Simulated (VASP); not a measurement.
Level of theory: PBEsol GGA, VASP's PBE PAW potentials (set 64) (plane waves; VASP 6.6.1).

The input files of a VASP run:

**POSCAR**
```
CsCdF3
4.474840
  0.9999999276   0.0000000000   0.0000000000
  0.0000000000   0.9999999276   0.0000000000
  0.0000000000   0.0000000000   0.9999999276
Cs Cd F
1 1 3
direct
  0.0000000000   0.0000000000   0.0000000000
  0.5000000000   0.5000000000   0.5000000000
  0.0000000000   0.5000000000   0.5000000000
  0.5000000000   0.0000000000   0.5000000000
  0.5000000000   0.5000000000   0.0000000000
```

### INCAR
```
SYSTEM = CsCdF3
PREC = Accurate; ENCUT = 520; LREAL = F
LASPH = T; ICHARG = 11
EDIFF = 1E-7; NELM = 100; ALGO = Normal
LMAXMIX = 4
ISMEAR = 0; SIGMA = 0.05
GGA = PS
LWAVE = F; LCHARG = F; LORBIT = 11
```

KPOINTS:
```
k-points along high-symmetry lines
15
Line-mode
Reciprocal
  0.000000   0.000000   0.000000 ! GAMMA
  0.000000   0.500000   0.000000 ! X

  0.000000   0.500000   0.000000 ! X
  0.500000   0.500000   0.000000 ! M

  0.500000   0.500000   0.000000 ! M
  0.000000   0.000000   0.000000 ! GAMMA

  0.000000   0.000000   0.000000 ! GAMMA
  0.500000   0.500000   0.500000 ! R

  0.500000   0.500000   0.500000 ! R
  0.000000   0.500000   0.000000 ! X

  0.500000   0.500000   0.500000 ! R
  0.500000   0.500000   0.000000 ! M
```

POTCAR, in this order: Cs_sv Cd F (PBE.64 set). Program: vasp_std. Read from the step before: CHGCAR.

Output

**OSZICAR**
```
       N       E                     dE             d eps       ncg     rms          rms(c)
DAV:   1     0.323853507964E+03    0.32385E+03   -0.23192E+04  4500   0.162E+03
DAV:   2    -0.123522437799E+01   -0.32509E+03   -0.31897E+03  5459   0.372E+02
DAV:   3    -0.196686833211E+02   -0.18433E+02   -0.18400E+02  5109   0.964E+01
DAV:   4    -0.198187378257E+02   -0.15005E+00   -0.14996E+00  5346   0.904E+00
DAV:   5    -0.198199318356E+02   -0.11940E-02   -0.11934E-02  5294   0.732E-01
DAV:   6    -0.198199503884E+02   -0.18553E-04   -0.18549E-04  5420   0.760E-02
DAV:   7    -0.198199508191E+02   -0.43062E-06   -0.43053E-06  5275   0.942E-03
DAV:   8    -0.198199508322E+02   -0.13172E-07   -0.13193E-07  4581   0.135E-03
   1 F= -.19819951E+02 E0= -.19819951E+02  d E =-.247848E-17
```

### OUTCAR
```
 val. band max:       -1.1051083757   @ k =   0.5000   0.5000   0.5000

 cond. band min:       2.0766297477   @ k =   0.0000   0.0000   0.0000



 k-point     1 :       0.0000    0.0000    0.0000
  band No.  band energies     occupation
      1     -21.6152      2.00000
      2     -21.2594      2.00000
      3     -21.2594      2.00000
      4     -19.1289      2.00000
      5      -6.2655      2.00000
      6      -6.2655      2.00000
      7      -6.2655      2.00000
      8      -6.1184      2.00000
      9      -6.1184      2.00000
     10      -6.1184      2.00000
     11      -5.7329      2.00000
     12      -5.7329      2.00000
     13      -3.8743      2.00000
     14      -3.8743      2.00000
     15      -3.8743      2.00000
     16      -2.5994      2.00000
     17      -2.5994      2.00000
     18      -2.5994      2.00000
     19      -2.2432      2.00000
     20      -2.2432      2.00000
     21      -2.2432      2.00000
     22       2.0766      0.00000
     23       6.2873      0.00000
     24       6.2873      0.00000
     25       8.6002      0.00000

 k-point     2 :       0.0000    0.0357    0.0000
  band No.  band energies     occupation
      1     -21.6135      2.00000
      2     -21.2594      2.00000
      3     -21.2591      2.00000
      4     -19.1295      2.00000
      5      -6.2751      2.00000
      6      -6.2751      2.00000
      7      -6.2691      2.00000
      8      -6.1183      2.00000
      9      -6.1073      2.00000
     10      -6.1073      2.00000
     11      -5.7562      2.00000
     12      -5.7329      2.00000
     13      -3.8756      2.00000
     14      -3.8756      2.00000
     15      -3.8511      2.00000
     16      -2.6015      2.00000
     17      -2.5990      2.00000
     18      -2.5990      2.00000
     19      -2.2533      2.00000
     20      -2.2447      2.00000
     21      -2.2447      2.00000
     22       2.1008      0.00000
     23       6.2970      0.00000
     24       6.3053      0.00000
...
```

The density is held fixed in this step, so its total energy and stress have no physical meaning. Unless said otherwise, spin-orbit coupling is left out, though it shifts the bands of the heavy elements here.

The structure comes from a computed database's CsCdF3 entry (Pm-3m); how it stands against other phases isn't given here. It was relaxed first.
